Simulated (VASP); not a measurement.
An input for VASP 6.6.1 (NaSe2):

The input INCAR:

```
SYSTEM = NaSe2
PREC = Accurate
ENCUT = 520
EDIFF = 1E-7
ISMEAR = -4
SIGMA = 0.005
LREAL = .False.
LASPH = .True.
NELM = 100
ALGO = Normal
ISIF = 2
LWAVE = .False.
LCHARG = .True.
LDIPOL = .True.
IDIPOL = 3
DIPOL = 0.5 0.5 0.271
METAGGA = R2SCAN
LMIXTAU = .True.
IVDW = 13
VDW_S6 = 1.0
VDW_S8 = 0.6018749
VDW_A1 = 0.51559235
VDW_A2 = 5.77342911
LELF = .True.
LVHAR = .True.
LVACPOTAV = .True.
```

File KPOINTS:

```
regular mesh
0
Monkhorst
  10 10 1
  0 0 0
```

POSCAR

```
NaSe2
1.0
    3.0691700000      0.0000000000      0.0000000000
   -1.5345900000      2.6579800000      0.0000000000
    0.0000000000      0.0000000000     33.2341800000
Na Se
1 2
Direct
    1.0000000000      1.0000000000      0.2708100000
    0.6666700000      0.3333300000      0.3417600000
    0.3333300000      0.6666700000      0.1998500000
```

Potentials or basis: VASP PAW PBE potentials, release 64 (Na_pv, Se).

Command:

```bash
$ cat potpaw_PBE.64/Na_pv/POTCAR potpaw_PBE.64/Se/POTCAR > POTCAR
$ mpirun -np 1 vasp_std > vasp.out
```

**Question.** Does this run start?

**Answer.** The run stopped without a result. It printed:

OUTCAR:

```text
SYSTEM = NaSe2
   PREC = Accurate
   ENCUT = 520
   EDIFF = 1E-7
   ISMEAR = -4
   LREAL = .False.
   LASPH = .True.
   NELM = 100
   ISIF = 2
   METAGGA = R2SCAN
[... 106 lines left out ...]
|     E        R    R   R    R   O     O  R    R      ###     ###     ###     |
|     EEEEEEE  R     R  R     R  OOOOOOO  R     R     ###     ###     ###     |
|                                                                             |
|     IBZKPT: unable to construct a generating k-lattice suitable for use     |
|     with the tetrahedron method                                             |
|     ... use a different smearing method                                     |
|     ... and/or try setting KBLOWUP=.FALSE.                                  |
|     ... and/or try a Gamma-centered k-lattice                               |
|     ... and/or try a different shift                                        |
|                                                                             |
|       ---->  I REFUSE TO CONTINUE WITH THIS SICK JOB ... BYE!!! <----       |
|                                                                             |
 -----------------------------------------------------------------------------
```

On the terminal:

```text
POSCAR found type information on POSCAR NaSe
 POSCAR found :  2 types and       3 ions
[... 27 lines left out ...]

1
```

The VASP run behind this lasted 0.5 s of wall time on one MPI rank of Intel Xeon 6975P-C (Granite Rapids). The host was shared with other jobs, which can slow a run.
